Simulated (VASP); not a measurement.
# YSe (Fm-3m) in VASP: notebook

Runs on YSe. Level: r2SCAN. Tasks: relaxation of cell and atoms, single point.

Everything below comes from runs of VASP 6.6.1. Logs are shortened: lines on timing, memory, paths and dates and some standing lists are left out, and cuts for length are marked.

### Step 1. The cell of the first run

The structure is cubic, space group Fm-3m (No. 225). The conventional cell has a = 5.761 Å, b = 5.761 Å, c = 5.761 Å, α = 90.00°, β = 90.00°, γ = 90.00°. Within 3.8 Å of Y (site symmetry m-3m) lie 6 Se at 2.88 Å. Se (site symmetry m-3m) has 6 Y at 2.88 Å within 3.8 Å.

### Step 2. Relaxation of cell and atoms, r2SCAN

POSCAR

```
YSe
1.0
    0.0000000000      2.8804060111      2.8804060111
    2.8804060111      0.0000000000      2.8804060111
    2.8804060111      2.8804060111      0.0000000000
Y Se
1 1
Direct
    0.0000000000      0.0000000000      0.0000000000
    0.5000000000      0.5000000000      0.5000000000
```

INCAR.step1

```
SYSTEM = YSe
PREC     = Accurate       ! precision mode
ENCUT    = 600            ! plane-wave cutoff, eV
ISMEAR   = -1             ! smearing method
SIGMA    = 0.05           ! smearing width, eV
LREAL    = .FALSE.        ! projectors in reciprocal space
LASPH    = .TRUE.         ! aspherical terms in the spheres
NELM     = 80             ! most SCF steps
GGA      = PE             ! functional
ALGO     = Normal         ! electronic algorithm
EDIFF    = 1E-4           ! SCF threshold, eV
LWAVE    = .TRUE.         ! write WAVECAR
LCHARG   = .FALSE.        ! write CHGCAR
```

INCAR.step2

```
SYSTEM = YSe
PREC     = Accurate       ! precision mode
ENCUT    = 600            ! plane-wave cutoff, eV
EDIFF    = 1E-7           ! SCF threshold, eV
ISMEAR   = -1             ! smearing method
SIGMA    = 0.05           ! smearing width, eV
LREAL    = .FALSE.        ! projectors in reciprocal space
LASPH    = .TRUE.         ! aspherical terms in the spheres
NELM     = 80             ! most SCF steps
ALGO     = Normal         ! electronic algorithm
ISIF     = 3              ! what is computed and relaxed
LWAVE    = .FALSE.        ! write WAVECAR
LCHARG   = .FALSE.        ! write CHGCAR
METAGGA  = R2SCAN         ! meta-GGA
LMIXTAU  = .TRUE.       
IBRION   = 2              ! ionic algorithm
NSW      = 60             ! ionic steps
EDIFFG   = -0.01          ! ionic threshold
ISTART   = 1
```

KPOINTS

```
regular mesh
0
G
  5 5 5
  0 0 0
```

Potentials or basis: VASP PAW PBE potentials, release 64 (Y_sv, Se).

The run is started by

```console
$ cat potpaw_PBE.64/Y_sv/POTCAR potpaw_PBE.64/Se/POTCAR > POTCAR
$ cp INCAR.step1 INCAR
$ mpirun -np 1 vasp_std > vasp.out
$ cp INCAR.step2 INCAR
$ mpirun -np 1 vasp_std > vasp.out
```

OUTCAR:

```text
SYSTEM = YSe
   PREC = Accurate
   ENCUT = 600
   EDIFF = 1E-7
   ISMEAR = -1
   LREAL = .FALSE.
   LASPH = .TRUE.
   NELM = 80
   ISIF = 3
   METAGGA = R2SCAN
   IBRION = 2
   NSW = 60
   EDIFFG = -0.01
   ISTART = 1

 ion  position               nearest neighbor table
   1  0.000  0.000  0.000-   2 2.88   2 2.88   2 2.88   2 2.88   2 2.88   2 2.88
   2  0.500  0.500  0.500-   1 2.88   1 2.88   1 2.88   1 2.88   1 2.88   1 2.88

  LATTYP: Found a face centered cubic cell.
 ALAT       =     5.7608120222

  Lattice vectors:

 A1 = (   0.0000000000,   2.8804060111,   2.8804060111)
 A2 = (   2.8804060111,   0.0000000000,   2.8804060111)
 A3 = (   2.8804060111,   2.8804060111,   0.0000000000)

Analysis of symmetry for initial positions (statically):
=====================================================================
 Subroutine PRICEL returns:
 Original cell was already a primitive cell.

 Routine SETGRP: Setting up the symmetry group for a
 face centered cubic supercell.

 Subroutine GETGRP returns: Found 48 space group operations
 (whereof 48 operations were pure point group operations)
 out of a pool of 48 trial point group operations.

The static configuration has the point symmetry O_h .

Analysis of symmetry for dynamics (positions and initial velocities):
=====================================================================
 Subroutine PRICEL returns:
 Original cell was already a primitive cell.

 Routine SETGRP: Setting up the symmetry group for a
 face centered cubic supercell.

 Subroutine GETGRP returns: Found 48 space group operations
 (whereof 48 operations were pure point group operations)
 out of a pool of 48 trial point group operations.

The dynamic configuration has the point symmetry O_h .

 Subroutine INISYM returns: Found 48 space group operations
 (whereof 48 operations are pure point group operations),
 and found     1 'primitive' translations

----------------------------------------------------------------------------------------

                                     Primitive cell

  volume of cell :      47.7960

  direct lattice vectors                    reciprocal lattice vectors
     0.000000000  2.880406011  2.880406011    -0.173586640  0.173586640  0.173586640
     2.880406011  0.000000000  2.880406011     0.173586640 -0.173586640  0.173586640
     2.880406011  2.880406011  0.000000000     0.173586640  0.173586640 -0.173586640

  length of vectors
     4.073509246  4.073509246  4.073509246     0.300660879  0.300660879  0.300660879

  position of ions in fractional coordinates (direct lattice)
     0.000000000  0.000000000  0.000000000
     0.500000000  0.500000000  0.500000000

  ion indices of the primitive-cell ions
   primitive index   ion index
                 1           1
                 2           2

----------------------------------------------------------------------------------------

 KPOINTS: regular mesh

Automatic generation of k-mesh.
 Grid dimensions read from file:
 generate k-points for:    5    5    5

 Generating k-lattice:

  Cartesian coordinates                     Fractional coordinates (reciprocal lattice)
    -0.034717328  0.034717328  0.034717328     0.200000000  0.000000000  0.000000000
     0.034717328 -0.034717328  0.034717328     0.000000000  0.200000000  0.000000000
     0.034717328  0.034717328 -0.034717328     0.000000000  0.000000000  0.200000000

  Length of vectors
     0.060132176  0.060132176  0.060132176

  Shift w.r.t. Gamma in fractional coordinates (k-lattice)
     0.000000000  0.000000000  0.000000000

 Subroutine IBZKPT returns following result:
 ===========================================

 Found     10 irreducible k-points:

 Following reciprocal coordinates:
            Coordinates               Weight
  0.000000  0.000000  0.000000      1.000000
  0.200000  0.000000  0.000000      8.000000
  0.400000  0.000000  0.000000      8.000000
  0.200000  0.200000  0.000000      6.000000
  0.400000  0.200000  0.000000     24.000000
 -0.400000  0.200000  0.000000     24.000000
 -0.200000  0.200000  0.000000     12.000000
  0.400000  0.400000  0.000000      6.000000
 -0.400000  0.400000  0.000000     12.000000
 -0.400000  0.400000  0.200000     24.000000
   k-points           NKPTS =     10   k-points in BZ     NKDIM =     10   number of bands    NBANDS=     12
   number of dos      NEDOS =    301   number of ions     NIONS =      2
   total plane-waves  NPLWV =  46656
   dimension x,y,z NGX =    36 NGY =   36 NGZ =   36
   dimension x,y,z NGXF=    72 NGYF=   72 NGZF=   72
   ions per type =               1   1
   NGX,Y,Z   is equivalent  to a cutoff of  14.69, 14.69, 14.69 a.u.
   NGXF,Y,Z  is equivalent  to a cutoff of  29.38, 29.38, 29.38 a.u.
 SYSTEM =  YSe
   PREC   = accura    normal or accurate (medium, high low for compatibility)
   ISTART =      1    job   : 0-new  1-cont  2-samecut
   ICHARG =      0    charge: 1-file 2-atom 10-const
   ISPIN  =      1    spin polarized calculation?
   LNONCOLLINEAR =      F non collinear calculations
   LSORBIT =      F    spin-orbit coupling
   LASPH  =      T    aspherical Exc in radial PAW
   ENCUT  =  600.0 eV  44.10 Ry    6.64 a.u.   8.14  8.14  8.14*2*pi/ulx,y,z
   NELM   =     80;   NELMIN=  2; NELMDL=  0     # of ELM steps
   EDIFF  = 0.1E-06   stopping-criterion for ELM
   LREAL  =      F    real-space projection
   EDIFFG = -.1E-01   stopping-criterion for IOM
   NSW    =     60    number of steps for IOM
   IBRION =      2    ionic relax: 0-MD 1-quasi-New 2-CG
   NFREE  =      1    steps in history (QN), initial steepest desc. (CG)
   ISIF   =      3    stress and relaxation
   ISYM   =      2    0-nonsym 1-usesym 2-fastsym
   POTIM  = 0.5000    time-step for ionic-motion
   TEBEG  =    0.0;   TEEND  =   0.0 temperature during run
   PSTRESS=    0.0 pullay stress
   NELECT =      17.0000    total number of electrons
   NUPDOWN=      -1.0000    fix difference up-down
   EMIN   =  10.00;   EMAX   =-10.00  energy-range for DOS
   EFERMI =   0.00;   METHOD = LEGACY
   ISMEAR =    -1;   SIGMA  =   0.05  broadening in eV -4-tet -1-fermi 0-gaus
   EFERMI_NEDOS =   21; number of points for ismear=-14 and -15
   IALGO  =     38    algorithm
   IMIX   =      4    mixing-type and parameters
     AMIX     =   0.40;   BMIX     =  1.00
     AMIX_MAG =   1.60;   BMIX_MAG =  1.00
  volume/ion in A,a.u.               =      23.90       161.27
  Fermi-wavevector in a.u.,A,eV,Ry     =   1.159918  2.191928 18.305423  1.345411
  Thomas-Fermi vector in A             =   2.296506
   LORBIT       =      0    0 simple, 1 ext, 2 COOP (PROOUT), +10 PAW based schemes
   METAGGA = R2SCAN    functional components
   LHFCALC =     F    Hartree Fock is set to
   AEXX    =    0.0000 exact exchange contribution
   IVDW    =     0    specifies the selected vdW correction
   LEPSILON=     F    determine dielectric tensor
   LRPA    =     F    only Hartree local field effects (RPA)
 conjugate gradient relaxation of ions
 non-spin polarized calculation
  energy-cutoff  :      600.00
  volume of cell :       47.80
 maximum number of plane-waves:      1639
 NGX is ok and might be reduce to    36
   NGX = 17   NGY = 17   NGZ = 17

 number of electron      16.9999999 magnetization

 Free energy of the ion-electron system (eV)
  ---------------------------------------------------
  ext. energy  EPLUGINS =         0.00000000
  ---------------------------------------------------
  free energy    TOTEN  =       -38.64370817 eV

  energy without entropy =      -38.62687236  energy(sigma->0) =      -38.63529027

 E-fermi :   6.2367     XC(G=0): -10.6410

 val. band max:        5.9602853054   @ k =   0.0000   0.0000   0.0000
 cond. band min:       6.2630685426   @ k =   0.2000   0.0000   0.0000
 fundamental gap:      0.3027832372
 Fermi energy:         6.2367209012

 k-point     1 :       0.0000    0.0000    0.0000
  band No.  band energies     occupation
      1     -39.3025      2.00000
      2     -18.6079      2.00000
      3     -18.6079      2.00000
      4     -18.6079      2.00000
      5      -9.8421      2.00000
      6       2.6409      2.00000
      7       2.6409      2.00000
      8       2.6409      2.00000
      9       5.9603      1.99209
     10       5.9603      1.99209
     11       5.9603      1.99209
     12       6.7484      0.00007

 k-point     2 :       0.2000    0.0000    0.0000
  band No.  band energies     occupation
      1     -39.2971      2.00000
      2     -18.7062      2.00000
      3     -18.6135      2.00000
      4     -18.6135      2.00000
      5      -9.5063      2.00000
      6       0.9331      2.00000
      7       1.8118      2.00000
      8       1.8118      2.00000
      9       6.2631      0.74246
     10       6.6162      0.00101
     11       6.6162      0.00101
     12       8.2873      0.00000

 k-point     3 :       0.4000    0.0000    0.0000
  band No.  band energies     occupation
      1     -39.2883      2.00000
      2     -18.8574      2.00000
      3     -18.6224      2.00000
      4     -18.6224      2.00000
      5      -8.9061      2.00000
      6      -0.8489      2.00000
      7       0.9606      2.00000
      8       0.9606      2.00000
      9       7.2719      0.00000
     10       8.0845      0.00000
     11       8.0845      0.00000
     12       9.4217      0.00000
[... 76 lines left out ...]
 k-point     9 :      -0.4000    0.4000    0.0000
  band No.  band energies     occupation
      1     -39.2819      2.00000
      2     -18.7774      2.00000
      3     -18.7301      2.00000
      4     -18.6696      2.00000
      5      -9.1070      2.00000
      6       0.3038      2.00000
      7       0.6907      2.00000
      8       1.3998      2.00000
      9       5.1506      2.00000
     10       8.8901      0.00000
     11       8.9932      0.00000
     12       9.0459      0.00000

 k-point    10 :      -0.4000    0.4000    0.2000
  band No.  band energies     occupation
      1     -39.2830      2.00000
      2     -18.7823      2.00000
      3     -18.7154      2.00000
      4     -18.6711      2.00000
      5      -9.0276      2.00000
      6      -0.0173      2.00000
      7       0.8839      2.00000
      8       0.8980      2.00000
      9       6.2665      0.71116
     10       7.9009      0.00000
     11       8.4874      0.00000
     12       9.1975      0.00000

------------------------ aborting loop because EDIFF is reached ----------------------------------------

  FORCE on cell =-STRESS in cart. coord.  units (eV):
  Direction    XX          YY          ZZ          XY          YZ          ZX
  --------------------------------------------------------------------------------------
  -------------------------------------------------------------------------------------
  Total       -0.0098955     -0.0098955     -0.0098955      0.0000000      0.0000000      0.0000000
  in kB       -0.3317091     -0.3317091     -0.3317091      0.0000000      0.0000000      0.0000000
  external PRESSURE =      -0.3317091 kB  Pullay stress =       0.0000000 kB

 VOLUME and BASIS-vectors are now :
 -----------------------------------------------------------------------------
  energy-cutoff  :      600.00
  volume of cell :       47.80
      direct lattice vectors                 reciprocal lattice vectors
     0.000000000  2.880406011  2.880406011    -0.173586640  0.173586640  0.173586640
     2.880406011  0.000000000  2.880406011     0.173586640 -0.173586640  0.173586640
     2.880406011  2.880406011  0.000000000     0.173586640  0.173586640 -0.173586640

 POSITION                                       TOTAL-FORCE (eV/Angst)
 -----------------------------------------------------------------------------------
      0.00000      0.00000      0.00000        -0.000000     -0.000000     -0.000000
      2.88041      2.88041      2.88041         0.000000      0.000000      0.000000
 -----------------------------------------------------------------------------------
    total drift:                                0.000000      0.000000      0.000000

  FREE ENERGIE OF THE ION-ELECTRON SYSTEM (eV)
  ---------------------------------------------------
  free  energy   TOTEN  =       -38.6437081718 eV

  energy  without entropy=      -38.6268723584  energy(sigma->0) =      -38.63529027

 reached required accuracy - stopping structural energy minimisation
```

Wall time 45 s (1 thread of AMD EPYC 9R45 (Zen 5), shared host); peak memory 0.21 GiB.

Results:

| Property | Result |
| --- | --- |
| Free energy | -38.6437 eV |
| Pressure after relaxing | 0.0 GPa |

Final structure:
```yaml
crystal:
  lattice:
    - [0.00000, 2.88041, 2.88041]
    - [2.88041, 0.00000, 2.88041]
    - [2.88041, 2.88041, 0.00000]
  atoms:
    - { symbol: Y, position: [0.00000, 0.00000, 0.00000] }
    - { symbol: Se, position: [0.50000, 0.50000, 0.50000] }
```

Caveat: the k points lie up to 0.38 Å⁻¹ apart in the final cell; the relaxation stopped at its first step, so nothing moved; the PAW data sets were made with another functional, which shifts forces and pressure a little.

### Step 3. Single point, r2SCAN

POSCAR is that of step 2.

INCAR.step1

```
  PREC = Accurate
  ENCUT = 520
  ISMEAR = -1
  SIGMA = 0.05
  LREAL = False
  LASPH = True
  NELM = 80
  NBANDS = 16
  GGA = PE
  ALGO = Normal
  EDIFF = 1E-4
  LWAVE = True
  LCHARG = False
```

INCAR.step2

```
  PREC = Accurate
  ENCUT = 520
  EDIFF = 1E-6
  ISMEAR = -1
  SIGMA = 0.05
  LREAL = False
  LASPH = True
  NELM = 80
  ALGO = Normal
  ISIF = 2
  LWAVE = False
  LCHARG = False
  METAGGA = R2SCAN
  LMIXTAU = True
  NBANDS = 16
  ISTART = 1
```

KPOINTS

```
Automatic mesh
0
Gamma
  5 5 5
```

Potentials or basis: VASP PAW PBE potentials, release 64 (Y_sv, Se).

The run is started by

```console
$ cat potpaw_PBE.64/Y_sv/POTCAR potpaw_PBE.64/Se/POTCAR > POTCAR
$ cp INCAR.step1 INCAR
$ mpirun -np 1 vasp_std > vasp.out
$ cp INCAR.step2 INCAR
$ mpirun -np 1 vasp_std > vasp.out
```

OUTCAR:

```text
PREC = Accurate
   ENCUT = 520
   EDIFF = 1E-6
   ISMEAR = -1
   LREAL = False
   LASPH = True
   NELM = 80
   ISIF = 2
   METAGGA = R2SCAN
   ISTART = 1

 ion  position               nearest neighbor table
   1  0.000  0.000  0.000-   2 2.88   2 2.88   2 2.88   2 2.88   2 2.88   2 2.88
   2  0.500  0.500  0.500-   1 2.88   1 2.88   1 2.88   1 2.88   1 2.88   1 2.88

  LATTYP: Found a face centered cubic cell.
 ALAT       =     5.7608120222

  Lattice vectors:
[... 359 lines left out ...]
     16      13.9668      0.00000

------------------------ aborting loop because EDIFF is reached ----------------------------------------

  FORCE on cell =-STRESS in cart. coord.  units (eV):
  Direction    XX          YY          ZZ          XY          YZ          ZX
  --------------------------------------------------------------------------------------
  -------------------------------------------------------------------------------------
  Total       -0.0097969     -0.0097969     -0.0097969      0.0000000      0.0000000      0.0000000
  in kB       -0.3284039     -0.3284039     -0.3284039      0.0000000      0.0000000      0.0000000
  external PRESSURE =      -0.3284039 kB  Pullay stress =       0.0000000 kB

 VOLUME and BASIS-vectors are now :
 -----------------------------------------------------------------------------
  energy-cutoff  :      520.00
  volume of cell :       47.80
      direct lattice vectors                 reciprocal lattice vectors
     0.000000000  2.880406011  2.880406011    -0.173586640  0.173586640  0.173586640
     2.880406011  0.000000000  2.880406011     0.173586640 -0.173586640  0.173586640
     2.880406011  2.880406011  0.000000000     0.173586640  0.173586640 -0.173586640

 POSITION                                       TOTAL-FORCE (eV/Angst)
 -----------------------------------------------------------------------------------
      0.00000      0.00000      0.00000        -0.000000     -0.000000     -0.000000
      2.88041      2.88041      2.88041         0.000000      0.000000      0.000000
 -----------------------------------------------------------------------------------
    total drift:                               -0.000000      0.000000      0.000000

  FREE ENERGIE OF THE ION-ELECTRON SYSTEM (eV)
  ---------------------------------------------------
  free  energy   TOTEN  =       -38.6426054577 eV

  energy  without entropy=      -38.6257694252  energy(sigma->0) =      -38.63418744
```

OUTCAR.step1:

```text
PREC = Accurate
   ENCUT = 520
   ISMEAR = -1
   LREAL = False
   LASPH = True
[... 394 lines left out ...]
      0.00000      0.00000      0.00000        -0.000000      0.000000     -0.000000
      2.88041      2.88041      2.88041         0.000000     -0.000000      0.000000
 -----------------------------------------------------------------------------------
    total drift:                               -0.000000      0.000000      0.000000

  FREE ENERGIE OF THE ION-ELECTRON SYSTEM (eV)
  ---------------------------------------------------
  free  energy   TOTEN  =       -13.5069307994 eV

  energy  without entropy=      -13.4908702218  energy(sigma->0) =      -13.49890051
```

OSZICAR.step1:

```text
N       E                     dE             d eps       ncg     rms          rms(c)
DAV:   1     0.560543425438E+02    0.56054E+02   -0.78968E+03   320   0.973E+02
DAV:   2    -0.111071286332E+02   -0.67161E+02   -0.63861E+02   440   0.198E+02
DAV:   3    -0.140864813917E+02   -0.29794E+01   -0.29632E+01   408   0.322E+01
DAV:   4    -0.141493812060E+02   -0.62900E-01   -0.62887E-01   448   0.453E+00
DAV:   5    -0.141508429150E+02   -0.14617E-02   -0.14617E-02   408   0.611E-01    0.232E+01
DAV:   6    -0.135724006700E+02    0.57844E+00   -0.72251E-01   384   0.514E+00    0.169E+01
DAV:   7    -0.135218075937E+02    0.50593E-01   -0.40888E-01   456   0.387E+00    0.464E+00
DAV:   8    -0.135075742454E+02    0.14233E-01   -0.81668E-02   352   0.181E+00    0.276E-01
DAV:   9    -0.135069867537E+02    0.58749E-03   -0.53084E-03   376   0.502E-01    0.140E-01
DAV:  10    -0.135069307994E+02    0.55954E-04   -0.30304E-04   408   0.142E-01
   1 F= -.13506931E+02 E0= -.13498901E+02  d E =-.160606E-01
```

Wall time 29 s (1 thread of Intel Xeon 6975P-C (Granite Rapids), shared host); peak memory 0.18 GiB.

What came out:

```yaml
Free_energy: -38.6426 eV
Pressure: 0.0 GPa
```

Levels at points of the mesh, in eV from the Fermi level:
| k point | band 6 | band 7 | band 8 | band 9 | band 10 | band 11 |
| --- | --- | --- | --- | --- | --- | --- |
| (0.00, 0.00, 0.00) | -3.60 | -3.60 | -3.60 | -0.28 | -0.28 | -0.28 |

Caveat: the k points lie up to 0.38 Å⁻¹ apart; the PAW data sets were made with another functional, which shifts forces and pressure a little.

(Part 1 of 2 ends here.)
